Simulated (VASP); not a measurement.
Computed with vdW-DF2, VASP's PBE PAW potentials (set 64) (plane waves; VASP).

A VASP calculation is set up with these files.

**KPOINTS**
```
k-points along high-symmetry lines
15
Line-mode
Reciprocal
  0.000000   0.000000   0.000000 ! GAMMA
  0.500000   0.000000   0.500000 ! X

  0.500000   0.000000   0.500000 ! X
  0.625000   0.250000   0.625000 ! U

  0.375000   0.375000   0.750000 ! K
  0.000000   0.000000   0.000000 ! GAMMA

  0.000000   0.000000   0.000000 ! GAMMA
  0.500000   0.500000   0.500000 ! L

  0.500000   0.500000   0.500000 ! L
  0.500000   0.250000   0.750000 ! W

  0.500000   0.250000   0.750000 ! W
  0.500000   0.000000   0.500000 ! X
```

POSCAR:
```
TaC
1
    0.0000000000     2.2788562520     2.2788562520
    2.2788562520     0.0000000000     2.2788562520
    2.2788562520     2.2788562520     0.0000000000
Ta C
1 1
Direct
  0.0000000000   0.0000000000   0.0000000000
  0.5000000000   0.5000000000   0.5000000000
```

INCAR:
```
ENCUT  =  520
LMAXMIX  =  6
LUSE_VDW  =  .True.
SIGMA  =  0.05   # width (eV)
LCHARG  =  .False.
ALGO  =  Normal
SYSTEM  =  TaC
LORBIT  =  11
GGA  =  ML
LWAVE  =  .False.
AGGAC  =  0.0
PREC  =  Accurate
ZAB_VDW  =  -1.8867
NELM  =  100
EDIFF  =  1E-7   # SCF stop (eV)
LREAL  =  .False.
ISMEAR  =  0
LASPH  =  .True.
ICHARG  =  11
```

POTCAR, in this order: Ta_pv C (PBE.64 set). Program: vasp_std. Read from the step before: CHGCAR.

Output

OSZICAR:
```
       N       E                     dE             d eps       ncg     rms          rms(c)
DAV:   1     0.827752337866E+02    0.82775E+02   -0.83962E+03  1980   0.132E+03
DAV:   2    -0.106445296305E+02   -0.93420E+02   -0.89600E+02  2281   0.308E+02
DAV:   3    -0.135728494359E+02   -0.29283E+01   -0.27683E+01  2510   0.468E+01
DAV:   4    -0.136524983771E+02   -0.79649E-01   -0.74865E-01  2401   0.601E+00
DAV:   5    -0.136550537201E+02   -0.25553E-02   -0.25504E-02  2656   0.738E-01
DAV:   6    -0.136550970541E+02   -0.43334E-04   -0.43321E-04  2492   0.862E-02
DAV:   7    -0.136550980601E+02   -0.10059E-05   -0.10044E-05  2525   0.114E-02
DAV:   8    -0.136550981014E+02   -0.41348E-07   -0.41958E-07  2040   0.211E-03
   1 F= -.13655098E+02 E0= -.13654687E+02  d E =-.822732E-03
```

**OUTCAR**
```
 val. band max:        7.2338935030   @ k =   0.1071   0.1071   0.1071

 cond. band min:       7.2936004543   @ k =   0.5000   0.1250   0.6250



 k-point     1 :       0.0000    0.0000    0.0000
  band No.  band energies     occupation
      1     -27.4143      2.00000
      2     -27.4143      2.00000
      3     -27.4143      2.00000
      4      -6.2918      2.00000
      5       6.7298      2.00000
      6       6.7298      2.00000
      7       6.7298      2.00000
      8       7.4025      0.00049
      9       7.4025      0.00049
     10       7.4025      0.00049
     11       8.5260      0.00000

 k-point     2 :       0.0357    0.0000    0.0357
  band No.  band energies     occupation
      1     -27.4209      2.00000
      2     -27.4167      2.00000
      3     -27.4167      2.00000
      4      -6.2490      2.00000
      5       6.5509      2.00000
      6       6.5509      2.00000
      7       6.6780      2.00000
      8       6.7732      2.00000
      9       7.6387      0.00000
     10       7.6387      0.00000
     11       8.5443      0.00000

 k-point     3 :       0.0714    0.0000    0.0714
  band No.  band energies     occupation
      1     -27.4405      2.00000
      2     -27.4238      2.00000
      3     -27.4238      2.00000
      4      -6.1228      2.00000
      5       5.8221      2.00000
      6       6.2674      2.00000
      7       6.2674      2.00000
      8       6.5299      2.00000
      9       8.0916      0.00000
     10       8.0916      0.00000
     11       8.5985      0.00000

 k-point     4 :       0.1071    0.0000    0.1071
  band No.  band energies     occupation
      1     -27.4716      2.00000
      2     -27.4352      2.00000
      3     -27.4352      2.00000
      4      -5.9211      2.00000
      5       4.8954      2.00000
      6       6.0178      2.00000
      7       6.0178      2.00000
      8       6.3035      2.00000
      9       8.6138      0.00000
     10       8.6138      0.00000
...
```

The density is held fixed in this step, so its total energy and stress have no physical meaning. Unless said otherwise, spin-orbit coupling is left out, though it shifts the bands of the heavy elements here.

The compound is TaC in the rock salt structure. It was relaxed first, which changed the volume by +7 %. The electron count is odd and the run is not spin-polarised, which forces a metal.
